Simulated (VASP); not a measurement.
# Li4Cd2Sn2S7 (a cell with a defect) in VASP: a series of runs

Runs on Li4Cd2Sn2S7 (a cell with a defect). Level: PBE. Tasks: single point.

Everything below comes from runs of VASP 6.6.1. Logs are shortened: lines on timing, memory, paths and dates and some standing lists are left out, and cuts for length are marked.

**1. Starting point**

The cell holds a defect, 15 atoms: a = 7.935 Å, b = 6.960 Å, c = 6.459 Å, α = 90.16°, β = 90.02°, γ = 90.13°.

The cell was built by a generator and needn't be a form met in nature.

**2. Single point, PBE**

Input file INCAR:

```
PREC     = Accurate       # precision mode
ENCUT    = 520            # plane-wave cutoff, eV
EDIFF    = 1E-6           # SCF threshold, eV
ISMEAR   = 1              # smearing method
SIGMA    = 0.15           # smearing width, eV
LREAL    = Auto         
LASPH    = True           # aspherical terms in the spheres
NELM     = 100            # most SCF steps
ALGO     = Fast           # electronic algorithm
ISIF     = 2              # what is computed and relaxed
LWAVE    = False          # write WAVECAR
LCHARG   = False          # write CHGCAR
GGA      = PE             # functional
NBANDS   = 66             # bands
```

Input file KPOINTS:

```
Automatic mesh
0
Gamma
  2 2 3
```

Input file POSCAR:

```
Li4Cd2Sn2S7
1.0
    7.9350020000     -0.0087020000     -0.0015940000
   -0.0076230000      6.9604070000     -0.0094040000
   -0.0013000000     -0.0087560000      6.4587690000
Sn Cd S Li
2 2 7 4
Direct
    0.4994570191      0.1483201180      0.8183088661
   -0.0065831070      0.8298517900      0.3023634121
    0.5034592477      0.8516353175      0.2893242184
    0.0265620989      0.1546365984      0.7734717781
    0.4888975539      0.2059044435      0.1711218698
    1.0061090575      0.8090420532      0.6877352278
    1.0037184854      0.1461178929      0.2025635256
    0.2511099624      0.3564880323      0.6604199164
    0.2557689120      0.6704821818      0.1890327569
    0.7487137913      0.3100285380      0.6746801067
    0.7600285189      0.6554392724      0.2049259288
    0.2445466572      0.3259801846      0.2678978494
    0.2838539490      0.6673755719      0.7855762395
    0.7333709370      0.3300073355      0.3455429947
    0.7167334349      0.7031101375      0.8526391826
```

Potentials or basis: VASP PAW PBE potentials, release 64 (Sn_d, Cd, S, Li_sv).

Launch:

```sh
> cat potpaw_PBE.64/Sn_d/POTCAR potpaw_PBE.64/Cd/POTCAR potpaw_PBE.64/S/POTCAR potpaw_PBE.64/Li_sv/POTCAR > POTCAR
> mpirun -np 1 vasp_std > vasp.out
```

OUTCAR:

```text
PREC = Accurate
   ENCUT = 520
   EDIFF = 1E-6
   ISMEAR = 1
   LREAL = Auto
   LASPH = True
   NELM = 100
   ISIF = 2
   GGA = PE

 ion  position               nearest neighbor table
   1  0.499  0.148  0.818-   5 2.31  10 2.46   8 2.65   3 3.68   4 3.76
   2  0.993  0.830  0.302-   7 2.30  11 2.30   9 2.47   6 2.50
   3  0.503  0.852  0.289-   9 2.42  11 2.51   5 2.59   1 3.68
   4  0.027  0.155  0.773-   8 2.38   6 2.47  10 2.54   7 2.78   1 3.76
   5  0.489  0.206  0.171-  12 2.20   1 2.31  14 2.40   3 2.59
   6  0.006  0.809  0.688-   4 2.47   2 2.50  13 2.50  15 2.64
   7  0.004  0.146  0.203-   2 2.30  12 2.32  14 2.66   4 2.78
   8  0.251  0.356  0.660-  13 2.32   4 2.38  12 2.54   1 2.65
   9  0.256  0.670  0.189-   3 2.42  12 2.45   2 2.47  13 2.62
  10  0.749  0.310  0.675-  14 2.13   1 2.46   4 2.54
  11  0.760  0.655  0.205-   2 2.30  15 2.33  14 2.45   3 2.51
  12  0.245  0.326  0.268-   5 2.20   7 2.32   9 2.45   8 2.54
  13  0.284  0.667  0.786-   8 2.32   6 2.50   9 2.62
  14  0.733  0.330  0.346-  10 2.13   5 2.40  11 2.45   7 2.66
  15  0.717  0.703  0.853-  11 2.33   6 2.64

  LATTYP: Found a triclinic cell.
 ALAT       =    12.3761808750
 B/A-ratio  =     0.6411514999
 C/A-ratio  =     0.5218714183
 COS(alpha) =     0.0004006715
 COS(beta)  =     0.5236504677
 COS(gamma) =     0.6401280457

  Lattice vectors:

 A1 = (   7.9286790000,   6.9604610000,  -6.4697670000)
 A2 = (   7.9350020000,  -0.0087020000,  -0.0015940000)
 A3 = (   0.0013000000,   0.0087560000,  -6.4587690000)

Analysis of symmetry for initial positions (statically):
=====================================================================
 Subroutine PRICEL returns:
 Original cell was already a primitive cell.

 Routine SETGRP: Setting up the symmetry group for a
 triclinic supercell.

 Subroutine GETGRP returns: Found  1 space group operations
 (whereof  1 operations were pure point group operations)
 out of a pool of  2 trial point group operations.

The static configuration has the point symmetry C_1 .

Analysis of symmetry for dynamics (positions and initial velocities):
=====================================================================
 Subroutine PRICEL returns:
 Original cell was already a primitive cell.

 Routine SETGRP: Setting up the symmetry group for a
 triclinic supercell.

 Subroutine GETGRP returns: Found  1 space group operations
 (whereof  1 operations were pure point group operations)
 out of a pool of  2 trial point group operations.

The dynamic configuration has the point symmetry C_1 .

 Subroutine INISYM returns: Found  1 space group operations
 (whereof  1 operations are pure point group operations),
 and found     1 'primitive' translations

----------------------------------------------------------------------------------------

                                     Primitive cell

  volume of cell :     356.7222

  direct lattice vectors                    reciprocal lattice vectors
     7.935002000 -0.008702000 -0.001594000     0.126024069  0.000138055  0.000025553
    -0.007623000  6.960407000 -0.009404000     0.000157597  0.143670195  0.000194802
    -0.001300000 -0.008756000  6.458769000     0.000031332  0.000209219  0.154828555

  length of vectors
     7.935006932  6.960417527  6.458775066     0.126024148  0.143670414  0.154828700

  position of ions in fractional coordinates (direct lattice)
     0.499457019  0.148320118  0.818308866
     0.993416893  0.829851790  0.302363412
     0.503459248  0.851635317  0.289324218
     0.026562099  0.154636598  0.773471778
     0.488897554  0.205904444  0.171121870
     0.006109057  0.809042053  0.687735228
     0.003718485  0.146117893  0.202563526
     0.251109962  0.356488032  0.660419916
     0.255768912  0.670482182  0.189032757
     0.748713791  0.310028538  0.674680107
     0.760028519  0.655439272  0.204925929
     0.244546657  0.325980185  0.267897849
     0.283853949  0.667375572  0.785576240
     0.733370937  0.330007335  0.345542995
     0.716733435  0.703110137  0.852639183

  ion indices of the primitive-cell ions
   primitive index   ion index
[... 28 lines left out ...]
     0.000078798  0.071835098  0.000097401     0.000000000  0.500000000  0.000000000
     0.000010444  0.000069740  0.051609518     0.000000000  0.000000000  0.333333333

  Length of vectors
     0.063012074  0.071835207  0.051609567

  Shift w.r.t. Gamma in fractional coordinates (k-lattice)
     0.000000000  0.000000000  0.000000000

 Subroutine IBZKPT returns following result:
 ===========================================

 Found      8 irreducible k-points:

 Following reciprocal coordinates:
            Coordinates               Weight
  0.000000  0.000000  0.000000      1.000000
  0.500000 -0.000000 -0.000000      1.000000
  0.000000  0.500000  0.000000      1.000000
  0.500000  0.500000  0.000000      1.000000
 -0.000000  0.000000  0.333333      2.000000
  0.500000 -0.000000  0.333333      2.000000
  0.000000  0.500000  0.333333      2.000000
  0.500000  0.500000  0.333333      2.000000
   k-points           NKPTS =      8   k-points in BZ     NKDIM =      8   number of bands    NBANDS=     66
   number of dos      NEDOS =    301   number of ions     NIONS =     15
   total plane-waves  NPLWV = 155520
   dimension x,y,z NGX =    60 NGY =   54 NGZ =   48
   dimension x,y,z NGXF=   120 NGYF=  108 NGZF=   96
   ions per type =               2   2   7   4
   NGX,Y,Z   is equivalent  to a cutoff of  12.57, 12.90, 12.35 a.u.
   NGXF,Y,Z  is equivalent  to a cutoff of  25.14, 25.80, 24.71 a.u.
 SYSTEM =  unknown system
   PREC   = accura    normal or accurate (medium, high low for compatibility)
   ISTART =      0    job   : 0-new  1-cont  2-samecut
   ICHARG =      2    charge: 1-file 2-atom 10-const
   ISPIN  =      1    spin polarized calculation?
   LNONCOLLINEAR =      F non collinear calculations
   LSORBIT =      F    spin-orbit coupling
   LASPH  =      T    aspherical Exc in radial PAW
   ENCUT  =  520.0 eV  38.22 Ry    6.18 a.u.  14.75 12.94 12.01*2*pi/ulx,y,z
   NELM   =    100;   NELMIN=  2; NELMDL= -5     # of ELM steps
   EDIFF  = 0.1E-05   stopping-criterion for ELM
   LREAL  =      T    real-space projection
   EDIFFG = 0.1E-04   stopping-criterion for IOM
   NSW    =      0    number of steps for IOM
   IBRION =     -1    ionic relax: 0-MD 1-quasi-New 2-CG
   NFREE  =      0    steps in history (QN), initial steepest desc. (CG)
   ISIF   =      2    stress and relaxation
   ISYM   =      2    0-nonsym 1-usesym 2-fastsym
   POTIM  = 0.5000    time-step for ionic-motion
   TEBEG  =    0.0;   TEEND  =   0.0 temperature during run
   PSTRESS=    0.0 pullay stress
   NELECT =     106.0000    total number of electrons
   NUPDOWN=      -1.0000    fix difference up-down
   EMIN   =  10.00;   EMAX   =-10.00  energy-range for DOS
   EFERMI =   0.00;   METHOD = LEGACY
   ISMEAR =     1;   SIGMA  =   0.15  broadening in eV -4-tet -1-fermi 0-gaus
   EFERMI_NEDOS =   21; number of points for ismear=-14 and -15
   IALGO  =     68    algorithm
   IMIX   =      4    mixing-type and parameters
     AMIX     =   0.40;   BMIX     =  1.00
     AMIX_MAG =   1.60;   BMIX_MAG =  1.00
  volume/ion in A,a.u.               =      23.78       160.49
  Fermi-wavevector in a.u.,A,eV,Ry     =   1.092446  2.064424 16.237722  1.193439
  Thomas-Fermi vector in A             =   2.228712
   LORBIT       =      0    0 simple, 1 ext, 2 COOP (PROOUT), +10 PAW based schemes
   GGA     = PE    functional components
   LHFCALC =     F    Hartree Fock is set to
   AEXX    =    0.0000 exact exchange contribution
   IVDW    =     0    specifies the selected vdW correction
   LEPSILON=     F    determine dielectric tensor
   LRPA    =     F    only Hartree local field effects (RPA)
 non-spin polarized calculation
 RMM-DIIS sequential band-by-band and
 Methfessel and Paxton  Order N= 1 SIGMA  =   0.15
  energy-cutoff  :      520.00
  volume of cell :      356.72
 maximum number of plane-waves:      9639
 NGX is ok and might be reduce to    60
   NGX = 29   NGY = 25   NGZ = 25

 number of electron     105.9999985 magnetization

 Free energy of the ion-electron system (eV)
  ---------------------------------------------------
  ext. energy  EPLUGINS =         0.00000000
  ---------------------------------------------------
  free energy    TOTEN  =       -56.04594011 eV

  energy without entropy =      -56.04905654  energy(sigma->0) =      -56.04697892

 E-fermi :   2.5440     XC(G=0):  -8.4418

 val. band max:        2.4447762716   @ k =   0.5000  -0.0000  -0.0000
 cond. band min:       3.5528923155   @ k =   0.0000   0.0000   0.0000
 fundamental gap:      1.1081160439
 Fermi energy:         2.5440229911

 k-point     1 :       0.0000    0.0000    0.0000
  band No.  band energies     occupation
      1     -43.8527      2.00000
      2     -43.1835      2.00000
      3     -42.3628      2.00000
      4     -42.2823      2.00000
      5     -19.5427      2.00000
      6     -19.5153      2.00000
[... 533 lines left out ...]
     64       7.3881      0.00000
     65       7.6485      0.00000
 [bands above 65 left out]

------------------------ aborting loop because EDIFF is reached ----------------------------------------

  FORCE on cell =-STRESS in cart. coord.  units (eV):
  Direction    XX          YY          ZZ          XY          YZ          ZX
  --------------------------------------------------------------------------------------
  -------------------------------------------------------------------------------------
  Total        5.7677848      5.5066740      5.6586797      3.8601558      0.9678093      0.4345910
  in kB       25.9053543     24.7326047     25.4153211     17.3374539      4.3468063      1.9519166
  external PRESSURE =      25.3510934 kB  Pullay stress =       0.0000000 kB

 VOLUME and BASIS-vectors are now :
 -----------------------------------------------------------------------------
  energy-cutoff  :      520.00
  volume of cell :      356.72
      direct lattice vectors                 reciprocal lattice vectors
     7.935002000 -0.008702000 -0.001594000     0.126024069  0.000138055  0.000025553
    -0.007623000  6.960407000 -0.009404000     0.000157597  0.143670195  0.000194802
    -0.001300000 -0.008756000  6.458769000     0.000031332  0.000209219  0.154828555

 POSITION                                       TOTAL-FORCE (eV/Angst)
 -----------------------------------------------------------------------------------
      3.96100      1.02086      5.28308        -0.431953     -1.254770     -2.708775
      7.87605      5.76481      1.94351         1.727612      0.062409      1.396572
      3.98808      5.92081      1.85987         0.109591      0.854649      0.243818
      0.20859      1.06933      4.99418        -0.696735     -0.050437      0.625262
      3.87761      1.42743      1.10252         0.683735      0.014825      1.917534
      0.04141      5.62519      4.43431        -0.180486     -0.481653     -0.364242
      0.02813      1.01523      1.30693        -0.536224      1.056087     -0.718015
      1.98898      2.47333      4.26175         1.505679      0.064271      0.118639
      2.02417      4.66295      1.21421        -0.627854     -0.432034     -0.405243
      5.93780      2.14550      4.35349        -0.238726      0.884919      1.241168
      6.02557      4.55372      1.31619        -1.206911     -0.824640     -0.406550
      1.93764      2.26448      1.72683        -0.340946      0.316256      0.559807
      2.24627      4.63586      5.06713        -0.487749      0.190736      0.202067
      5.81634      2.28758      2.22751         0.179128     -0.145537     -1.033916
      5.68081      4.88023      5.49924         0.541839     -0.255082     -0.668126
 -----------------------------------------------------------------------------------
    total drift:                               -0.008622      0.013190      0.002341

  FREE ENERGIE OF THE ION-ELECTRON SYSTEM (eV)
  ---------------------------------------------------
  free  energy   TOTEN  =       -56.0459401057 eV

  energy  without entropy=      -56.0490565355  energy(sigma->0) =      -56.04697892
```

Wall time 22 min (1 thread of Intel Xeon Platinum 8259CL at 2.50GHz (Skylake/Cascade Lake), shared host); peak memory 0.46 GiB.

Results:

```yaml
Free_energy: -56.0459 eV
Largest_force: 3.016 eV/Å
Band_gap_on_the_k_mesh: 1.11 eV, indirect (least direct gap 1.43 eV)
```

Forces in eV/Å, atoms in the order of the input:
```
Sn  -0.432 -1.255 -2.709
Sn   1.728  0.062  1.397
Cd   0.110  0.855  0.244
Cd  -0.697 -0.050  0.625
S    0.684  0.015  1.918
S   -0.180 -0.482 -0.364
S   -0.536  1.056 -0.718
S    1.506  0.064  0.119
S   -0.628 -0.432 -0.405
S   -0.239  0.885  1.241
S   -1.207 -0.825 -0.407
Li  -0.341  0.316  0.560
Li  -0.488  0.191  0.202
Li   0.179 -0.146 -1.034
Li   0.542 -0.255 -0.668
```

Caveat: the k mesh is coarse (spacing up to 0.45 Å⁻¹), so the values aren't converged; the cutoff is under 1.25 times the usual one of these potentials, so pressure, stress and relaxed cells hold a basis-set (Pulay) error; spin-orbit coupling is left out, which moves the levels of the heavy elements.

**3. Single point, PBE**

Input file INCAR:

```
  PREC = Accurate
  ENCUT = 520
  EDIFF = 1E-7
  ISMEAR = 1
  SIGMA = 0.15
  LREAL = Auto
  LASPH = T
  NELM = 100
  ALGO = Fast
  ISIF = 2
  LWAVE = F
  LCHARG = F
  GGA = PE
  NBANDS = 66
```

Input file KPOINTS:

```
regular mesh
0
Gamma
  2 2 3
```

Input file POSCAR:

```
Li4Cd2Sn2S7
1.0
    7.9350020000     -0.0087020000     -0.0015940000
   -0.0076230000      6.9604070000     -0.0094040000
   -0.0013000000     -0.0087560000      6.4587690000
Sn Cd S Li
2 2 7 4
Direct
    0.5029489235      0.1397296868      0.8111955573
   -0.0113641043      0.8243697927      0.3235685096
    0.5012306789      0.8490233307      0.2648726370
    0.0240412752      0.1622890156      0.7664907179
    0.4912535957      0.2311147779      0.2072897268
    1.0215928285      0.8042161366      0.6873830396
    1.0144434815      0.1465000639      0.1994498812
    0.2573454986      0.3764676123      0.6547948239
    0.2574090707      0.6755574400      0.2013202906
    0.7496202836      0.2971648675      0.6770475044
    0.7492499445      0.6472820779      0.2189050801
    0.2300287957      0.3319057045      0.2667974202
    0.2855408886      0.6852550725      0.7829404165
    0.7259372975      0.3313512579      0.3477054484
    0.7132425092      0.7224586345      0.8649497930
```

Potentials or basis: VASP PAW PBE potentials, release 64 (Sn_d, Cd, S, Li_sv).

Launch:

```sh
> cat potpaw_PBE.64/Sn_d/POTCAR potpaw_PBE.64/Cd/POTCAR potpaw_PBE.64/S/POTCAR potpaw_PBE.64/Li_sv/POTCAR > POTCAR
> mpirun -np 1 vasp_std > vasp.out
```

Run time: 27 min. Hardware: 1 thread of Intel Xeon Platinum 8259CL at 2.50GHz (Skylake/Cascade Lake), shared host; peak memory 0.46 GiB.

It converged, with:

```
Free energy            : -55.6180 eV
Largest force          : 2.160 eV/Å
Band gap on the k mesh : 1.27 eV, indirect (least direct gap 1.42 eV)
```

Forces on the atoms (eV/Å):
```
Sn  -1.049 -0.183  0.119
Sn   1.521  0.850 -0.337
Cd   0.416  2.090  0.351
Cd   0.297  0.033  0.629
S    0.135 -1.430 -0.995
S   -0.637 -0.027  0.678
S   -1.248 -0.325 -0.493
S    1.045 -0.901  0.570
S   -1.625 -0.892 -0.681
S   -0.190  1.061  0.832
S   -0.088 -0.305 -0.438
Li   0.312  0.457  0.571
Li  -0.193 -0.016  0.361
Li   0.709 -0.145 -0.655
Li   0.596 -0.268 -0.512
```

Levels at points of the mesh, in eV from the valence-band top:
| k point | band 49 | band 50 | band 51 | band 52 | band 53 | band 54 | band 55 | band 56 | band 57 | band 58 |
| --- | --- | --- | --- | --- | --- | --- | --- | --- | --- | --- |
| (0.00, 0.00, 0.00) | -0.96 | -0.84 | -0.61 | -0.47 | -0.15 | 1.27 | 2.28 | 2.42 | 3.24 | 3.40 |
| (0.50, 0.00, 0.00) | -1.20 | -0.99 | -0.68 | -0.54 | 0.00 | 2.15 | 2.29 | 2.44 | 3.08 | 3.67 |
| (0.00, 0.50, 0.00) | -1.07 | -0.93 | -0.61 | -0.41 | -0.13 | 1.67 | 1.97 | 2.36 | 2.94 | 3.34 |
| (0.50, 0.50, 0.00) | -1.15 | -1.05 | -0.89 | -0.56 | -0.01 | 2.23 | 2.39 | 2.47 | 3.37 | 3.49 |

Caveat: the k mesh is coarse (spacing up to 0.45 Å⁻¹), so the values aren't converged; the cutoff is under 1.25 times the usual one of these potentials, so pressure, stress and relaxed cells hold a basis-set (Pulay) error; spin-orbit coupling is left out, which moves the levels of the heavy elements.

**4. Single point, PBE**

Input file INCAR:

```
PREC = Accurate
ENCUT = 520
EDIFF = 1E-6
ISMEAR = 1
SIGMA = 0.15
LREAL = Auto
LASPH = True
NELM = 100
ALGO = Fast
ISIF = 2
LWAVE = False
LCHARG = True
GGA = PE
LELF = True
LVHAR = True
NBANDS = 66
```

KPOINTS is that of step 3.

Input file POSCAR:

```
Li4Cd2Sn2S7
1.0
    7.9350020000     -0.0087020000     -0.0015940000
   -0.0076230000      6.9604070000     -0.0094040000
   -0.0013000000     -0.0087560000      6.4587690000
Sn Cd S Li
2 2 7 4
Direct
    0.5043262739      0.1312187514      0.8043933569
   -0.0131270478      0.8208655974      0.3426087069
    0.4997895693      0.8507799582      0.2428743619
    0.0221623014      0.1694939533      0.7614256289
    0.4943176068      0.2442866993      0.2346162580
    1.0318293501      0.7996397146      0.6925408770
    1.0168355013      0.1455476490      0.1924819677
    0.2699639562      0.3885670159      0.6542200854
    0.2494423557      0.6743921980      0.2074609876
    0.7495340796      0.2931667338      0.6858543319
    0.7379408382      0.6375735852      0.2283102275
    0.2237695095      0.3509051338      0.2865814833
    0.2814486678      0.7007472006      0.7938047414
    0.7402912615      0.3265142786      0.3258629569
    0.7282746201      0.7306656632      0.8574635584
```

Launch:

```sh
> cat potpaw_PBE.64/Sn_d/POTCAR potpaw_PBE.64/Cd/POTCAR potpaw_PBE.64/S/POTCAR potpaw_PBE.64/Li_sv/POTCAR > POTCAR
> mpirun -np 1 vasp_std > vasp.out
```

It took 18 min on 1 thread of Intel Xeon Platinum 8259CL at 2.50GHz (Skylake/Cascade Lake), shared host; peak memory 0.45 GiB.

Results (log left out):

| Quantity | Value |
| --- | --- |
| Free energy | -55.1127 eV |
| Largest force | 2.701 eV/Å |
| Band gap on the k mesh | 1.24 eV, indirect (least direct gap 1.33 eV) |

Forces on the atoms (eV/Å):
```
Sn  -1.283  0.353  0.695
Sn   0.665  0.975 -2.078
Cd   0.076  2.268  0.397
Cd   1.024  0.054  0.660
S   -0.592 -2.020 -1.693
S   -1.110  0.351  1.477
S   -1.029 -0.647 -0.037
S    0.520 -1.288  0.975
S   -1.291 -0.500 -0.718
S   -0.237  1.305 -0.117
S    0.872  0.533 -0.398
Li   0.383 -0.137  0.329
Li   0.353 -0.379  0.487
Li   1.104 -0.484  0.202
Li   0.543 -0.384 -0.180
```

Levels at points of the mesh, in eV from the valence-band top:
```tsv
k point	band 51	band 52	band 53	band 54	band 55	band 56
(0.00, 0.00, 0.00)	-0.56	-0.32	-0.05	1.28	2.15	2.41
(0.50, 0.00, 0.00)	-0.55	-0.51	0.00	1.96	2.15	2.49
(0.00, 0.50, 0.00)	-0.49	-0.36	-0.05	1.64	1.79	2.49
(0.50, 0.50, 0.00)	-0.68	-0.38	0.00	2.03	2.12	2.65
```

Caveat: the k mesh is coarse (spacing up to 0.45 Å⁻¹), so the values aren't converged; the cutoff is under 1.25 times the usual one of these potentials, so pressure, stress and relaxed cells hold a basis-set (Pulay) error; spin-orbit coupling is left out, which moves the levels of the heavy elements.
